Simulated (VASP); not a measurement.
Si4Br, 10 atoms in the cell. The cell holds a slab with vacuum, 10 atoms: a = 3.867 Å, b = 3.867 Å, c = 28.761 Å, α = 90.00°, β = 90.00°, γ = 120.00°. The cell was built by a generator and needn't be a form met in nature.

* Program: VASP 6.6.1
* Task: relaxation of the atoms
* Functional: PBE
* Potentials or basis: VASP PAW PBE potentials, release 64 (Si, Br)
* Cutoff: 520 eV
* k mesh: 8 × 8 × 1
* Occupations: gaussian, width 0.03 eV
* Spin: no spin polarisation
* Dipole correction: yes
* Further INCAR settings: ALGO = Normal; EDIFF = 1e-06; IBRION = 2; EDIFFG = -0.01; NSW = 90

Potentials or basis: VASP PAW PBE potentials, release 64 (Si, Br).

Run with:

```bash
$ cat potpaw_PBE.64/Si/POTCAR potpaw_PBE.64/Br/POTCAR > POTCAR
$ mpirun -np 4 vasp_std > vasp.out
```

Hardware: 4 MPI ranks on Intel(R) Xeon(R) Platinum 8259CL CPU @ 2.50GHz (Skylake/Cascade Lake), on a shared host.

**Question.** How long does it take, and how much memory?

**Answer.** Wall time 4.5 min on 4 MPI ranks on Intel(R) Xeon(R) Platinum 8259CL CPU @ 2.50GHz (Skylake/Cascade Lake), with other jobs on the host, peak memory 0.53 GiB a rank. Counts: scf iterations 58, k points 10, ion steps 9.
